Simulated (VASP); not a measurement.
A cell of CdTe (zinc blende) near equilibrium:

```xyz
2
Lattice="0.0000 3.3041 3.3041 3.3041 0.0000 3.3041 3.3041 3.3041 0.0000" Properties=species:S:1:pos:R:3 pbc="T T T"
Cd     0.0000     3.3041     3.3041
Te     1.6520     1.6520     1.6520
```

Level of theory: PBE GGA, VASP's PBE PAW potentials (set 64) (plane waves; VASP).

Unless said otherwise, spin-orbit coupling is left out, though it shifts the bands of the heavy elements here.

```json
[
 {"run": "as it is", "ΔE (meV/atom)": "0.0", "σxx": "0.26", "σyy": "0.26", "σzz": "0.26", "largest shear component, with its sign (GPa)": "0.00", "gap (eV)": "0.59"},
 {"run": "after one change", "ΔE (meV/atom)": "0.8", "σxx": "0.27", "σyy": "0.27", "σzz": "0.27", "largest shear component, with its sign (GPa)": "-0.48", "gap (eV)": "0.58"}
]
```
The atoms keep their fractional coordinates in both runs and are not relaxed, so stresses are clamped-ion values. Stress is in GPa, positive when the cell is compressed; gaps are those on the k-mesh, and 0.00 means metallic.

Task: What was changed between the two runs?
(A) isotropic strain of -1.5 %
(B) isotropic strain of -2.0 %
(C) shear strain γ_yz = +1.5 %
(D) biaxial strain of +1.5 % in the xy plane

Result: C, shear strain γ_yz = +1.5 %

The compound is CdTe in the zinc blende structure.
